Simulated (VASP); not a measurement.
These are PBE GGA, VASP's PBE PAW potentials (set 64) (plane waves; VASP) values and carry that method's errors.

VASP input:

**POSCAR**
```
Li2Se
1
   -0.0000000000     2.9909520951     2.9909520951
    2.9909520951    -0.0000000000     2.9909520951
    2.9909520951     2.9909520951     0.0000000000
Li Se
2 1
Direct
  0.7500000000   0.7500000000   0.7500000000
  0.2500000000   0.2500000000   0.2500000000
  0.0000000000   1.0000000000   0.0000000000
```

**KPOINTS**
```
Automatic mesh
0
Gamma
6 6 6
0 0 0
```

INCAR:
```
SYSTEM = Li2Se
PREC = Accurate
ENCUT = 500
EDIFF = 1E-6
NELM = 100
ALGO = Normal
LREAL = .FALSE.
LASPH = .TRUE.
ISMEAR = 0
SIGMA = 0.05
GGA = PE
LMAXMIX = 4
LWAVE = .FALSE.
LCHARG = .FALSE.
IBRION = 2
ISIF = 3
NSW = 60
EDIFFG = -0.02
```

POTCAR, in this order: Li_sv Se (PBE.64 set). Program: vasp_std.

What VASP printed:

OUTCAR:
```
 ion  position               nearest neighbor table
   1  0.750  0.750  0.750-   3 2.59   3 2.59   3 2.59   3 2.59
   2  0.250  0.250  0.250-   3 2.59   3 2.59   3 2.59   3 2.59
   3  0.000  0.000  0.000-   1 2.59   2 2.59   1 2.59   1 2.59   1 2.59   2 2.59   2 2.59   2 2.59
  LATTYP: Found a face centered cubic cell.
 ALAT       =     5.9819041902
 Subroutine PRICEL returns:
 Original cell was already a primitive cell.
 Subroutine GETGRP returns: Found 48 space group operations
The static configuration has the point symmetry O_h .
The dynamic configuration has the point symmetry O_h .
 Subroutine INISYM returns: Found 48 space group operations
 Subroutine IBZKPT returns following result:
 Found     16 irreducible k-points:

 Following reciprocal coordinates:
            Coordinates               Weight
  0.000000  0.000000  0.000000      1.000000
  0.166667  0.000000  0.000000      8.000000
  0.333333  0.000000  0.000000      8.000000
  0.500000  0.000000  0.000000      4.000000
  0.166667  0.166667  0.000000      6.000000
  0.333333  0.166667  0.000000     24.000000
  0.500000  0.166667  0.000000     24.000000
 -0.333333  0.166667  0.000000     24.000000
 -0.166667  0.166667  0.000000     12.000000
  0.333333  0.333333  0.000000      6.000000
  0.500000  0.333333  0.000000     24.000000
 -0.333333  0.333333  0.000000     12.000000
  0.500000  0.500000  0.000000      3.000000
  0.500000  0.333333  0.166667     24.000000
 -0.333333  0.333333  0.166667     24.000000
 -0.333333  0.500000  0.166667     12.000000
   k-points           NKPTS =     16   k-points in BZ     NKDIM =     16   number of bands    NBANDS=     10
   number of dos      NEDOS =    301   number of ions     NIONS =      3
   total plane-waves  NPLWV =  32768
   dimension x,y,z NGX =    32 NGY =   32 NGZ =   32
   dimension x,y,z NGXF=    64 NGYF=   64 NGZF=   64
   ions per type =               2   1
   PREC   = accura    normal or accurate (medium, high low for compatibility)
...
```

File OSZICAR:
```
       N       E                     dE             d eps       ncg     rms          rms(c)
DAV:   1     0.360655804508E+02    0.36066E+02   -0.57775E+03   320   0.116E+03
DAV:   2    -0.539959343082E+01   -0.41465E+02   -0.39287E+02   412   0.176E+02
DAV:   3    -0.111417347716E+02   -0.57421E+01   -0.57283E+01   578   0.535E+01
DAV:   4    -0.113103987554E+02   -0.16866E+00   -0.16858E+00   458   0.114E+01
DAV:   5    -0.113135670233E+02   -0.31683E-02   -0.31681E-02   492   0.133E+00    0.275E+00
DAV:   6    -0.111376968658E+02    0.17587E+00   -0.31410E-01   346   0.248E+00    0.172E+00
DAV:   7    -0.111241145867E+02    0.13582E-01   -0.15810E-01   430   0.192E+00    0.732E-01
DAV:   8    -0.111317747388E+02   -0.76602E-02   -0.20726E-02   396   0.101E+00    0.203E-01
DAV:   9    -0.111318606841E+02   -0.85945E-04   -0.12975E-03   450   0.218E-01    0.105E-01
DAV:  10    -0.111321984700E+02   -0.33779E-03   -0.64345E-04   348   0.159E-01    0.442E-02
DAV:  11    -0.111322022803E+02   -0.38103E-05   -0.35944E-05   420   0.418E-02    0.602E-03
DAV:  12    -0.111322072382E+02   -0.49578E-05   -0.83060E-06   348   0.197E-02    0.266E-03
DAV:  13    -0.111322069996E+02    0.23853E-06   -0.13214E-07   326   0.349E-03
   1 F= -.11132207E+02 E0= -.11132207E+02  d E =-.111322E+02
       N       E                     dE             d eps       ncg     rms          rms(c)
DAV:   1    -0.111336799847E+02   -0.14727E-02   -0.19742E-02   332   0.100E+00    0.194E-01
DAV:   2    -0.111328692348E+02    0.81075E-03   -0.29772E-03   394   0.419E-01    0.107E-01
DAV:   3    -0.111326876471E+02    0.18159E-03   -0.65296E-04   336   0.148E-01    0.464E-02
DAV:   4    -0.111326775186E+02    0.10129E-04   -0.33192E-05   506   0.425E-02    0.167E-02
DAV:   5    -0.111326759936E+02    0.15249E-05   -0.67246E-06   604   0.203E-02    0.762E-03
DAV:   6    -0.111326763840E+02   -0.39032E-06   -0.48731E-07   178   0.823E-03
   2 F= -.11132676E+02 E0= -.11132676E+02  d E =-.469384E-03
```

### OUTCAR
```
------------------------ aborting loop because EDIFF is reached ----------------------------------------
  FORCE on cell =-STRESS in cart. coord.  units (eV):
  Direction    XX          YY          ZZ          XY          YZ          ZX
  --------------------------------------------------------------------------------------
  Total        0.0462665      0.0462665      0.0462665      0.0000000      0.0000000      0.0000000
  in kB        1.3773805      1.3773805      1.3773805      0.0000000      0.0000000      0.0000000
  external PRESSURE =       1.3773805 kB  Pullay stress =       0.0000000 kB
  volume of cell :       53.82
      direct lattice vectors                 reciprocal lattice vectors
     0.000000000  2.996616335  2.996616335    -0.166854860  0.166854860  0.166854860
     2.996616335 -0.000000000  2.996616335     0.166854860 -0.166854860  0.166854860
     2.996616335  2.996616335 -0.000000000     0.166854860  0.166854860 -0.166854860
 POSITION                                       TOTAL-FORCE (eV/Angst)
 -----------------------------------------------------------------------------------
      4.49492      4.49492      4.49492        -0.000000     -0.000000     -0.000000
      1.49831      1.49831      1.49831         0.000000      0.000000      0.000000
      2.99662      2.99662     -0.00000         0.000000      0.000000     -0.000000
 -----------------------------------------------------------------------------------
    total drift:                                0.000000     -0.000000      0.000000
  FREE ENERGIE OF THE ION-ELECTRON SYSTEM (eV)
  ---------------------------------------------------
  free  energy   TOTEN  =       -11.1326763840 eV

  energy  without entropy=      -11.1326763840  energy(sigma->0) =      -11.13267638

 reached required accuracy - stopping structural energy minimisation
```
(Selected blocks of OUTCAR.)

### CONTCAR
```
Li2Se
   1.00000000000000
     0.0000000000000000    2.9966163353701960    2.9966163353701960
     2.9966163353701960   -0.0000000000000000    2.9966163353701960
     2.9966163353701960    2.9966163353701960   -0.0000000000000000
  Li              Se
     2     1
Direct
     0.7500000000000000    0.7500000000000000    0.7500000000000000
     0.2500000000000000    0.2500000000000000    0.2500000000000000
     0.0000000000000000    0.0000000000000000    1.0000000000000000
```

The structure comes from a computed database's Li2Se entry (Fm-3m); how it stands against other phases isn't given here. This run relaxes it. Symmetry was kept, so distortions that lower it aren't found. The start is the result of an earlier pass.
